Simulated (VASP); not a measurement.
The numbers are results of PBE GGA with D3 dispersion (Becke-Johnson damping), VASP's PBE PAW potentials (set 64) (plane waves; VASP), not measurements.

A VASP calculation is set up with these files.

### KPOINTS
```
Automatic mesh
0
Gamma
3 3 1
0 0 0
```

**INCAR**
```
! general
SYSTEM =Sb slab of MoSe2/Sb
PREC   =Normal
ENCUT  =350
LREAL  =Auto
LASPH  =.TRUE.
SYMPREC=1E-4

! electronic loop
EDIFF  =1E-6
NELM   =100
NELMIN =4
ALGO   =Normal
LMAXMIX=4

! smearing
ISMEAR =1
SIGMA  =0.1

! functional
GGA    =PE
IVDW   =12

! output
LWAVE  =.FALSE.
LCHARG =.FALSE.
LORBIT =11
LVHAR  =.TRUE.

! other
LDIPOL =.TRUE.
IDIPOL =3
DIPOL  =0.5 0.5 0.5
```

**POSCAR**
```
Sb slab of MoSe2/Sb
20.263090
  0.4295752523   0.0000000000   0.0000000000
 -0.2147876262   0.3720230725   0.0000000000
  0.0000000000   0.0000000000   1.0000000000
Sb
16
Direct
  0.0000000000   0.0000000000   0.3698509039
  0.1666670000   0.3333330000   0.4449876638
  0.3333330000   0.1666670000   0.5550123362
  0.0000000000   0.0000000000   0.6301490961
  0.0000000000   0.5000000000   0.3698509039
  0.1666670000   0.8333330000   0.4449876638
  0.3333330000   0.6666670000   0.5550123362
  0.0000000000   0.5000000000   0.6301490961
  0.5000000000   0.0000000000   0.3698509039
  0.6666670000   0.3333330000   0.4449876638
  0.8333330000   0.1666670000   0.5550123362
  0.5000000000   0.0000000000   0.6301490961
  0.5000000000   0.5000000000   0.3698509039
  0.6666670000   0.8333330000   0.4449876638
  0.8333330000   0.6666670000   0.5550123362
  0.5000000000   0.5000000000   0.6301490961
```

POTCAR, in this order: Sb (PBE.64 set). Program: vasp_std. Read from the step before: WAVECAR.

Output

**OUTCAR**
```
 ion  position               nearest neighbor table
   1  0.000  0.000  0.370-   2 2.94  14 2.94   6 2.94
   2  0.167  0.333  0.445-   1 2.94  13 2.94   5 2.94   3 3.36   7 3.36  11 3.36
   3  0.333  0.167  0.555-  16 2.94   4 2.94  12 2.94   2 3.36   6 3.36  10 3.36
   4  0.000  0.000  0.630-  15 2.94   3 2.94  11 2.94
   5  0.000  0.500  0.370-   6 2.94  10 2.94   2 2.94
   6  0.167  0.833  0.445-   5 2.94   9 2.94   1 2.94   7 3.36   3 3.36  15 3.36
   7  0.333  0.667  0.555-  12 2.94   8 2.94  16 2.94   6 3.36   2 3.36  14 3.36
   8  0.000  0.500  0.630-  11 2.94   7 2.94  15 2.94
   9  0.500  0.000  0.370-  10 2.94   6 2.94  14 2.94
  10  0.667  0.333  0.445-   9 2.94   5 2.94  13 2.94  11 3.36  15 3.36   3 3.36
  11  0.833  0.167  0.555-   8 2.94  12 2.94   4 2.94  10 3.36  14 3.36   2 3.36
  12  0.500  0.000  0.630-   7 2.94  11 2.94   3 2.94
  13  0.500  0.500  0.370-  14 2.94   2 2.94  10 2.94
  14  0.667  0.833  0.445-  13 2.94   1 2.94   9 2.94  15 3.36  11 3.36   7 3.36
  15  0.833  0.667  0.555-   4 2.94  16 2.94   8 2.94  14 3.36  10 3.36   6 3.36
  16  0.500  0.500  0.630-   3 2.94  15 2.94   7 2.94
  LATTYP: Found a hexagonal cell.
 ALAT       =     8.7045220000
 C/A-ratio  =     2.3278808417
 Subroutine PRICEL returns following result:
  LATTYP: Found a hexagonal cell.
 ALAT       =     4.3522610000
 C/A-ratio  =     4.6557616834
 Subroutine GETGRP returns: Found 12 space group operations
The static configuration has the point symmetry D_3d.
The dynamic configuration has the point symmetry D_3d.
 Subroutine INISYM returns: Found 12 space group operations
 Subroutine IBZKPT returns following result:
 Found      3 irreducible k-points:

 Following reciprocal coordinates:
            Coordinates               Weight
  0.000000  0.000000  0.000000      1.000000
  0.333333  0.000000  0.000000      6.000000
  0.333333  0.333333  0.000000      2.000000
   k-points           NKPTS =      3   k-points in BZ     NKDIM =      3   number of bands    NBANDS=     49
   number of dos      NEDOS =    301   number of ions     NIONS =     16
   total plane-waves  NPLWV = 153600
   dimension x,y,z NGX =    40 NGY =   40 NGZ =   96
...
```

File OSZICAR:
```
       N       E                     dE             d eps       ncg     rms          rms(c)
DAV:   1    -0.650410850421E+02   -0.65041E+02   -0.11740E-05   300   0.948E-03    0.273E-03
DAV:   2    -0.650410840278E+02    0.10143E-05   -0.26450E-06   251   0.548E-03    0.106E-03
DAV:   3    -0.650410836657E+02    0.36210E-06   -0.82441E-07   177   0.282E-03    0.722E-04
DAV:   4    -0.650410836090E+02    0.56684E-07   -0.15192E-07   177   0.163E-03
   1 F= -.70164607E+02 E0= -.70165019E+02  d E =0.123625E-02
```

File OUTCAR:
```
------------------------ aborting loop because EDIFF is reached ----------------------------------------
 Edisp (eV)   -5.12352
  FORCE on cell =-STRESS in cart. coord.  units (eV):
  Direction    XX          YY          ZZ          XY          YZ          ZX
  --------------------------------------------------------------------------------------
  Total     -10.50489   -10.50488    -0.13081     0.00000     0.00000     0.00000
  in kB     -12.65831   -12.65831    -0.15763     0.00000     0.00000     0.00000
  external pressure =       -8.49 kB  Pullay stress =        0.00 kB
  volume of cell :     1329.62
      direct lattice vectors                 reciprocal lattice vectors
     8.704522000  0.000000000  0.000000000     0.114882816  0.066327626  0.000000000
    -4.352261000  7.538337000  0.000000000     0.000000000  0.132655253  0.000000000
     0.000000000  0.000000000 20.263090000     0.000000000  0.000000000  0.049350815
 POSITION                                       TOTAL-FORCE (eV/Angst)
 -----------------------------------------------------------------------------------
      0.00000      0.00000      7.49432        -0.000000      0.000000      0.029825
      0.00000      2.51278      9.01683         0.000000     -0.000000      0.023673
      2.17613      1.25639     11.24626        -0.000000     -0.000000     -0.023673
      0.00000      0.00000     12.76877         0.000000      0.000000     -0.029825
     -2.17613      3.76917      7.49432        -0.000000     -0.000000      0.029825
     -2.17613      6.28194      9.01683         0.000000      0.000000      0.023673
     -0.00000      5.02556     11.24626        -0.000000      0.000000     -0.023673
     -2.17613      3.76917     12.76877        -0.000000      0.000000     -0.029825
      4.35226      0.00000      7.49432        -0.000000      0.000000      0.029825
      4.35227      2.51278      9.01683         0.000000     -0.000000      0.023673
      6.52839      1.25639     11.24626         0.000000      0.000000     -0.023673
      4.35226      0.00000     12.76877        -0.000000      0.000000     -0.029825
      2.17613      3.76917      7.49432         0.000000      0.000000      0.029825
      2.17613      6.28194      9.01683         0.000000     -0.000000      0.023673
      4.35226      5.02556     11.24626         0.000000     -0.000000     -0.023673
      2.17613      3.76917     12.76877        -0.000000      0.000000     -0.029825
 -----------------------------------------------------------------------------------
    total drift:                               -0.000000      0.000000      0.000000
  FREE ENERGIE OF THE ION-ELECTRON SYSTEM (eV)
  ---------------------------------------------------
  free  energy   TOTEN  =       -70.1646073891 eV

  energy  without entropy=      -70.1658436402  energy(sigma->0) =      -70.16501947

 total charge

# of ion       s       p       d       tot
------------------------------------------
    1        1.216   1.147   0.021   2.384
    2        1.206   1.136   0.036   2.378
    3        1.206   1.136   0.036   2.378
    4        1.216   1.147   0.021   2.384
    5        1.216   1.147   0.021   2.384
    6        1.206   1.136   0.036   2.378
    7        1.206   1.136   0.036   2.378
    8        1.216   1.147   0.021   2.384
    9        1.216   1.147   0.021   2.384
   10        1.206   1.136   0.036   2.378
   11        1.206   1.136   0.036   2.378
   12        1.216   1.147   0.021   2.384
   13        1.216   1.147   0.021   2.384
   14        1.206   1.136   0.036   2.378
   15        1.206   1.136   0.036   2.378
   16        1.216   1.147   0.021   2.384
--------------------------------------------------
tot         19.383  18.265   0.451  38.098
```
(Selected blocks of OUTCAR.)

OUTCAR:
```
 val. band max:       -0.3995427231   @ k =   0.0000   0.0000   0.0000

 cond. band min:      -0.2325243607   @ k =   0.0000   0.0000   0.0000


 Fermi energy:        -0.3160452533

 k-point     1 :       0.0000    0.0000    0.0000
  band No.  band energies     occupation
      1     -12.1510      2.00000
      2     -11.3174      2.00000
      3     -10.1920      2.00000
      4     -10.1920      2.00000
      5     -10.1920      2.00000
      6     -10.1222      2.00000
      7     -10.1222      2.00000
      8     -10.1222      2.00000
      9      -8.9604      2.00000
     10      -8.9604      2.00000
     11      -8.9604      2.00000
     12      -8.2248      2.00000
     13      -8.2248      2.00000
     14      -8.2248      2.00000
     15      -7.7982      2.00000
     16      -5.8688      2.00000
     17      -4.4836      2.00000
     18      -4.4836      2.00000
     19      -4.4836      2.00000
     20      -3.1533      2.00000
     21      -3.1533      2.00000
     22      -3.1533      2.00000
     23      -3.1141      2.00000
     24      -3.1141      2.00000
     25      -3.1141      2.00000
     26      -2.3789      2.00000
     27      -2.3789      2.00000
     28      -2.3789      2.00000
     29      -2.2211      2.00000
     30      -2.2211      2.00000
     31      -2.2211      2.00000
     32      -1.5808      2.00000
     33      -1.5808      2.00000
     34      -1.3432      2.00000
     35      -1.3250      2.00000
     36      -1.3250      2.00000
     37      -1.3250      2.00000
     38      -1.2740      2.00000
     39      -1.2740      2.00000
     40      -0.3995      1.99692
     41      -0.2325      0.00297
     42       0.3355     -0.00000
     43       0.3355     -0.00000
     44       0.3355     -0.00000
     45       0.8878     -0.00000
     46       0.8879     -0.00000
     47       1.3004     -0.00000
     48       1.3005     -0.00000
     49       1.3005     -0.00000

 k-point     2 :       0.3333    0.0000    0.0000
...
```

Unless said otherwise, spin-orbit coupling is left out, though it shifts the bands of the heavy elements here.

The cell is a thin slab with vacuum, built from Sb (a7) and stretched in its plane to fit a cell shared with MoSe2, so its energy and bands are those of strained Sb.
